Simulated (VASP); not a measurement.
Wanted: the native input for a VASP 6.6.1 run.

```yaml
Task: single point
Functional: PBE
Potentials_or_basis: VASP PAW PBE potentials, release 64 (Sb, C)
Cutoff: 520 eV
k_mesh: 20 × 20 × 20
Occupations: gaussian, width 0.1 eV
Spin: no spin polarisation
Dipole_correction: no
Further_INCAR_settings: ALGO = Normal; EDIFF = 1e-07; NBANDS = 12
```

The structure of SbC lies in POSCAR:

```
SbC
1.0
    0.0000000000      2.4470695017      2.4470695017
    2.4470695017      0.0000000000      2.4470695017
    2.4470695017      2.4470695017      0.0000000000
Sb C
1 1
Direct
    0.0000000000      0.0000000000      0.0000000000
    0.5000000000      0.5000000000      0.5000000000
```

The cell was built by a generator and needn't be a form met in nature.

The cell isn't the ideal one: species swapped into the GeTe type (Fm-3m, No. 225).

The input as run:

INCAR

```
ALGO = Normal
EDIFF = 1E-7
ENCUT = 520
GGA = PE
ISIF = 2
ISMEAR = 0
LASPH = True
LCHARG = True
LELF = True
LREAL = False
LVHAR = True
LWAVE = False
NBANDS = 12
NELM = 100
PREC = Accurate
SIGMA = 0.1
```

KPOINTS

```
k-points
0
Gamma
  20 20 20
```

Potentials or basis: VASP PAW PBE potentials, release 64 (Sb, C).

Launch:

```sh
$ cat potpaw_PBE.64/Sb/POTCAR potpaw_PBE.64/C/POTCAR > POTCAR
$ mpirun -np 1 vasp_std > vasp.out
```

It gave:

| Quantity | Value |
| --- | --- |
| Pressure | -0.3 GPa |
| Band gap on the k mesh | none (metal or under the smearing width) |

It took 39 s on 1 thread of Intel(R) Xeon(R) 6975P-C (Granite Rapids) (shared host), peak memory 0.23 GiB.
